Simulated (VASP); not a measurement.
Computed with PBE GGA, VASP's PBE PAW potentials (set 64) (plane waves; VASP).

VASP ran on this input.

**KPOINTS**
```
k-points along high-symmetry lines
10
Line-mode
Reciprocal
  0.000000   0.000000   0.000000 ! GAMMA
  0.500000  -0.000000   0.000000 ! M

  0.500000  -0.000000   0.000000 ! M
  0.333333   0.333333   0.000000 ! K

  0.333333   0.333333   0.000000 ! K
  0.000000   0.000000   0.000000 ! GAMMA

  0.000000   0.000000   0.000000 ! GAMMA
  0.000000   0.000000   0.500000 ! A

  0.000000   0.000000   0.500000 ! A
  0.500000  -0.000000   0.500000 ! L

  0.500000  -0.000000   0.500000 ! L
  0.333333   0.333333   0.500000 ! H

  0.333333   0.333333   0.500000 ! H
  0.000000   0.000000   0.500000 ! A

  0.500000  -0.000000   0.500000 ! L
  0.500000  -0.000000   0.000000 ! M

  0.333333   0.333333   0.500000 ! H
  0.333333   0.333333   0.000000 ! K
```

**INCAR**
```
LMAXMIX  =  4   # l cut-off of mixed one-centre charges
SIGMA  =  0.05   # width (eV)
ISMEAR  =  0   # Gaussian
ALGO  =  Normal   # blocked Davidson
EDIFF  =  1E-6   # SCF stop (eV)
LREAL  =  .FALSE.
LWAVE  =  .FALSE.
SYSTEM  =  ZrS2
ENCUT  =  520   # plane-wave cut-off (eV)
LCHARG  =  .FALSE.
LASPH  =  .TRUE.   # aspherical one-centre terms
ICHARG  =  11
NELM  =  100   # most electronic steps
GGA  =  PE
PREC  =  Accurate
```

File POSCAR:
```
ZrS2
1
    1.8433809766    -3.1928295317     0.0000000000
    1.8433809766     3.1928295317     0.0000000000
    0.0000000000     0.0000000000     6.4523071337
Zr S
1 2
Direct
  0.0000000000   0.0000000000   0.0000000000
  0.3333330000   0.6666670000   0.2244484353
  0.6666670000   0.3333330000   0.7755515647
```

POTCAR, in this order: Zr_sv S (PBE.64 set). Program: vasp_std. Read from the step before: CHGCAR.

Output

### OSZICAR
```
       N       E                     dE             d eps       ncg     rms          rms(c)
DAV:   1     0.175777442229E+03    0.17578E+03   -0.12015E+04  2888   0.136E+03
DAV:   2    -0.102716141647E+02   -0.18605E+03   -0.18418E+03  3840   0.314E+02
DAV:   3    -0.206644211229E+02   -0.10393E+02   -0.10252E+02  5152   0.670E+01
DAV:   4    -0.209242646846E+02   -0.25984E+00   -0.25976E+00  3824   0.959E+00
DAV:   5    -0.209330861336E+02   -0.88214E-02   -0.88211E-02  4768   0.136E+00
DAV:   6    -0.209331856291E+02   -0.99496E-04   -0.99494E-04  3792   0.185E-01
DAV:   7    -0.209331892273E+02   -0.35982E-05   -0.35982E-05  4744   0.242E-02
DAV:   8    -0.209331892855E+02   -0.58176E-07   -0.58180E-07  3264   0.383E-03
   1 F= -.20933189E+02 E0= -.20933189E+02  d E =-.315637E-12
```

### OUTCAR
```
 val. band max:        3.3838995914   @ k =   0.0000   0.0000   0.0000

 cond. band min:       4.4898301725   @ k =   0.5000   0.0000   0.5000



 k-point     1 :       0.0000    0.0000    0.0000
  band No.  band energies     occupation
      1     -45.5314      2.00000
      2     -23.5857      2.00000
      3     -23.4353      2.00000
      4     -23.4353      2.00000
      5      -9.0123      2.00000
      6      -7.7640      2.00000
      7      -0.5612      2.00000
      8       0.7643      2.00000
      9       0.7643      2.00000
     10       3.1371      2.00000
     11       3.3839      2.00000
     12       3.3839      2.00000
     13       5.0633      0.00000
     14       5.0633      0.00000
     15       5.8614      0.00000
     16       8.5225      0.00000

 k-point     2 :       0.0556    0.0000    0.0000
  band No.  band energies     occupation
      1     -45.5309      2.00000
      2     -23.5841      2.00000
      3     -23.4429      2.00000
      4     -23.4369      2.00000
      5      -8.9812      2.00000
      6      -7.7702      2.00000
      7      -0.5203      2.00000
      8       0.7164      2.00000
      9       0.7839      2.00000
     10       3.1533      2.00000
     11       3.1861      2.00000
     12       3.2867      2.00000
     13       5.1120      0.00000
     14       5.1787      0.00000
     15       5.8960      0.00000
     16       8.3622      0.00000

 k-point     3 :       0.1111    0.0000    0.0000
  band No.  band energies     occupation
      1     -45.5294      2.00000
      2     -23.5795      2.00000
      3     -23.4647      2.00000
      4     -23.4416      2.00000
      5      -8.8907      2.00000
      6      -7.7879      2.00000
      7      -0.4009      2.00000
      8       0.6009      2.00000
      9       0.8382      2.00000
     10       2.6318      2.00000
     11       3.0643      2.00000
     12       3.2638      2.00000
     13       5.1485      0.00000
     14       5.4517      0.00000
...
```

The density is held fixed in this step, so its total energy and stress have no physical meaning. Without a dispersion term in the relaxation, distances and binding between the weakly bound layers, chains or molecules are unreliable, and so is what depends on them.

The compound is ZrS2 in the 1T layered structure. It was relaxed first, which changed the volume by +12 %.
